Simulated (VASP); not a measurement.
Calculation: r2SCAN meta-GGA, VASP's PBE PAW potentials (set 64) (plane waves; VASP).

The input files of a VASP run:

**POSCAR**
```
Mg3Sb2
1.0
  2.2373667185  -3.8752329879   0.0000000000
  2.2373667185   3.8752329879   0.0000000000
  0.0000000000   0.0000000000   7.0943482452
Mg Sb
3 2
Cart
  4.4747334370   0.0000000000   7.0943482452
  2.2373667185   1.2917469128   4.4955903632
  2.2373667185  -1.2917469128   2.5987578820
  2.2373667185   1.2917469128   1.6204106344
  2.2373667185  -1.2917469128   5.4739376108
```

### KPOINTS
```
kpoints
0
gamma
  6 6 3
```

**INCAR**
```
ALGO = Normal
EDIFF = 1E-7
EDIFFG = -0.01
ENCUT = 520
IBRION = 2
ISIF = 4
ISMEAR = 0
LASPH = .TRUE.
LCHARG = .FALSE.
LMAXMIX = 4
LMIXTAU = .TRUE.
LREAL = .FALSE.
LWAVE = .FALSE.
METAGGA = R2SCAN
NELM = 100
NSW = 30
PREC = Accurate
SIGMA = 0.05
SYSTEM = Mg3Sb2
```

POTCAR, in this order: Mg Sb (PBE.64 set). Program: vasp_std.

The resulting files:

File OSZICAR:
```
       N       E                     dE             d eps       ncg     rms          rms(c)
DAV:   1     0.362040643275E+01    0.36204E+01   -0.55290E+03   408   0.106E+03
DAV:   2    -0.634757781358E+02   -0.67096E+02   -0.62223E+02   520   0.150E+02
DAV:   3    -0.677417738718E+02   -0.42660E+01   -0.39804E+01   536   0.396E+01
DAV:   4    -0.678108298514E+02   -0.69056E-01   -0.68992E-01   480   0.553E+00
DAV:   5    -0.678118016368E+02   -0.97179E-03   -0.97138E-03   496   0.814E-01    0.425E+00
DAV:   6    -0.666118440148E+02    0.12000E+01   -0.96229E-01   452   0.559E+00    0.316E+00
DAV:   7    -0.658576649944E+02    0.75418E+00   -0.44311E-01   468   0.504E+00    0.165E+00
DAV:   8    -0.661544639675E+02   -0.29680E+00   -0.73876E-01   456   0.580E+00    0.722E-01
DAV:   9    -0.660993111011E+02    0.55153E-01   -0.82103E-02   424   0.252E+00    0.416E-01
DAV:  10    -0.661169790345E+02   -0.17668E-01   -0.27049E-02   472   0.111E+00    0.144E-01
DAV:  11    -0.661603650414E+02   -0.43386E-01   -0.53949E-02   412   0.231E+00    0.403E-02
DAV:  12    -0.661605959741E+02   -0.23093E-03   -0.13468E-03   508   0.268E-01    0.833E-02
DAV:  13    -0.661604258793E+02    0.17009E-03   -0.10654E-04   452   0.820E-02    0.635E-02
DAV:  14    -0.661602470392E+02    0.17884E-03   -0.36840E-04   436   0.257E-01    0.490E-02
DAV:  15    -0.661608204472E+02   -0.57341E-03   -0.57709E-04   424   0.218E-01    0.133E-01
DAV:  16    -0.661608208068E+02   -0.35965E-06   -0.53279E-05   464   0.584E-02    0.962E-02
DAV:  17    -0.661608593440E+02   -0.38537E-04   -0.43109E-05   428   0.627E-02    0.415E-02
DAV:  18    -0.661608593395E+02    0.44349E-08   -0.87625E-06   468   0.227E-02    0.166E-02
DAV:  19    -0.661608602473E+02   -0.90780E-06   -0.14129E-06   428   0.144E-02    0.936E-03
DAV:  20    -0.661608587232E+02    0.15241E-05   -0.44652E-07   428   0.745E-03    0.406E-03
DAV:  21    -0.661608589058E+02   -0.18264E-06   -0.47899E-07   428   0.646E-03    0.513E-04
DAV:  22    -0.661608588545E+02    0.51360E-07   -0.15085E-07   264   0.404E-03
   1 F= -.66160859E+02 E0= -.66160859E+02  d E =-.661609E+02
       N       E                     dE             d eps       ncg     rms          rms(c)
DAV:   1    -0.661628961372E+02   -0.20372E-02   -0.39177E-02   416   0.134E+00    0.402E-02
DAV:   2    -0.661630336269E+02   -0.13749E-03   -0.17843E-03   460   0.301E-01    0.183E-02
DAV:   3    -0.661630388979E+02   -0.52709E-05   -0.95917E-05   476   0.838E-02    0.720E-03
DAV:   4    -0.661630394570E+02   -0.55911E-06   -0.15690E-05   484   0.298E-02    0.401E-03
DAV:   5    -0.661630387108E+02    0.74622E-06   -0.26253E-06   476   0.145E-02    0.127E-03
DAV:   6    -0.661630383904E+02    0.32032E-06   -0.12056E-06   424   0.130E-02    0.952E-04
DAV:   7    -0.661630392047E+02   -0.81422E-06   -0.40960E-07   416   0.766E-03    0.248E-04
DAV:   8    -0.661630390226E+02    0.18206E-06   -0.99340E-08   256   0.344E-03    0.102E-04
DAV:   9    -0.661630391315E+02   -0.10891E-06   -0.12572E-08   216   0.103E-03    0.482E-05
DAV:  10    -0.661630390697E+02    0.61836E-07   -0.21119E-09   216   0.529E-04
   2 F= -.66163039E+02 E0= -.66163039E+02  d E =-.218022E-02
       N       E                     dE             d eps       ncg     rms          rms(c)
DAV:   1    -0.661638957436E+02   -0.85661E-03   -0.15309E-01   416   0.265E+00    0.778E-02
DAV:   2    -0.661644487451E+02   -0.55300E-03   -0.69601E-03   460   0.595E-01    0.362E-02
DAV:   3    -0.661644738446E+02   -0.25100E-04   -0.37137E-04   472   0.165E-01    0.144E-02
DAV:   4    -0.661644790355E+02   -0.51908E-05   -0.61130E-05   480   0.588E-02    0.813E-03
DAV:   5    -0.661644756113E+02    0.34242E-05   -0.10279E-05   472   0.286E-02    0.258E-03
DAV:   6    -0.661644762017E+02   -0.59040E-06   -0.49522E-06   424   0.265E-02    0.193E-03
DAV:   7    -0.661644779881E+02   -0.17863E-05   -0.16496E-06   424   0.158E-02    0.476E-04
DAV:   8    -0.661644780308E+02   -0.42667E-07   -0.40289E-07   416   0.683E-03
   3 F= -.66164478E+02 E0= -.66164478E+02  d E =-.361918E-02
       N       E                     dE             d eps       ncg     rms          rms(c)
DAV:   1    -0.661644958132E+02   -0.17825E-04   -0.21504E-03   416   0.314E-01    0.950E-03
DAV:   2    -0.661645049154E+02   -0.91023E-05   -0.97707E-05   460   0.706E-02    0.423E-03
DAV:   3    -0.661645058896E+02   -0.97412E-06   -0.48063E-06   472   0.188E-02    0.169E-03
DAV:   4    -0.661645061962E+02   -0.30658E-06   -0.82412E-07   456   0.691E-03    0.887E-04
DAV:   5    -0.661645062302E+02   -0.34019E-07   -0.14019E-07   252   0.408E-03
   4 F= -.66164506E+02 E0= -.66164506E+02  d E =-.364738E-02
       N       E                     dE             d eps       ncg     rms          rms(c)
DAV:   1    -0.661645603132E+02   -0.54117E-04   -0.37361E-04   488   0.128E-01    0.102E-02
DAV:   2    -0.661645548141E+02    0.54991E-05   -0.14344E-05   464   0.271E-02    0.601E-03
DAV:   3    -0.661645527801E+02    0.20340E-05   -0.73485E-06   508   0.170E-02    0.108E-03
DAV:   4    -0.661645528603E+02   -0.80264E-07   -0.90143E-07   432   0.739E-03
   5 F= -.66164553E+02 E0= -.66164553E+02  d E =-.466301E-04
       N       E                     dE             d eps       ncg     rms          rms(c)
DAV:   1    -0.661646070781E+02   -0.54298E-04   -0.12322E-03   488   0.232E-01    0.187E-02
DAV:   2    -0.661645901882E+02    0.16890E-04   -0.45383E-05   468   0.478E-02    0.109E-02
DAV:   3    -0.661645826557E+02    0.75325E-05   -0.24961E-05   508   0.306E-02    0.192E-03
DAV:   4    -0.661645833363E+02   -0.68065E-06   -0.45085E-06   440   0.170E-02    0.134E-03
DAV:   5    -0.661645831136E+02    0.22277E-06   -0.11650E-06   444   0.102E-02    0.751E-04
DAV:   6    -0.661645833298E+02   -0.21619E-06   -0.11847E-06   448   0.999E-03    0.666E-04
DAV:   7    -0.661645834422E+02   -0.11243E-06   -0.19776E-07   296   0.456E-03    0.142E-04
DAV:   8    -0.661645834886E+02   -0.46359E-07   -0.30934E-08   216   0.184E-03
   6 F= -.66164583E+02 E0= -.66164583E+02  d E =-.772584E-04
```

### OUTCAR
```
------------------------ aborting loop because EDIFF is reached ----------------------------------------
  FORCE on cell =-STRESS in cart. coord.  units (eV):
  Direction    XX          YY          ZZ          XY          YZ          ZX
  --------------------------------------------------------------------------------------
  Total        2.5292720      2.5292723      2.4853438      0.0000000     -0.0000000      0.0000000
  in kB       32.9403815     32.9403851     32.3682759      0.0000000     -0.0000000      0.0000000
  external PRESSURE =      32.7496808 kB  Pullay stress =       0.0000000 kB
  volume of cell :      123.02
      direct lattice vectors                 reciprocal lattice vectors
     2.239002873 -3.878066946 -0.000000000     0.223313693 -0.128930214 -0.000000000
     2.239002873  3.878066946  0.000000000     0.223313693  0.128930214 -0.000000000
     0.000000000  0.000000000  7.083983523     0.000000000 -0.000000000  0.141163513
 POSITION                                       TOTAL-FORCE (eV/Angst)
 -----------------------------------------------------------------------------------
      0.00000      0.00000      0.00000        -0.000000     -0.000000      0.000000
      2.23900      1.29269      4.48324        -0.000000     -0.000000     -0.008931
      2.23900     -1.29269      2.60074         0.000000      0.000000      0.008931
      2.23900      1.29269      1.59614         0.000000     -0.000000      0.004355
      2.23900     -1.29269      5.48784         0.000000      0.000000     -0.004355
 -----------------------------------------------------------------------------------
    total drift:                                0.000000      0.000000      0.000000
  FREE ENERGIE OF THE ION-ELECTRON SYSTEM (eV)
  ---------------------------------------------------
  free  energy   TOTEN  =       -66.1645834886 eV

  energy  without entropy=      -66.1645834886  energy(sigma->0) =      -66.16458349

 reached required accuracy - stopping structural energy minimisation
```
(Selected blocks of OUTCAR.)

File CONTCAR:
```
Mg3Sb2
   1.00000000000000
     2.2390028728988791   -3.8780669460641297   -0.0000000000000000
     2.2390028728988791    3.8780669460641297    0.0000000000000000
     0.0000000000000000    0.0000000000000000    7.0839835228950774
  Mg              Sb
     3     2
Direct
     0.0000000000000000    0.0000000000000000    0.0000000000000000
     0.3333330000000032    0.6666669999999968    0.6328699243453263
     0.6666669999999968    0.3333330000000032    0.3671300756546736
     0.3333330000000032    0.6666669999999968    0.2253171437132036
     0.6666669999999968    0.3333330000000032    0.7746828562867966
```

The compound is Mg3Sb2 in the a-la2o3 structure. This cell is one point of a volume scan, at 0.94 of the reference volume. Symmetry was kept, so distortions that lower it aren't found.
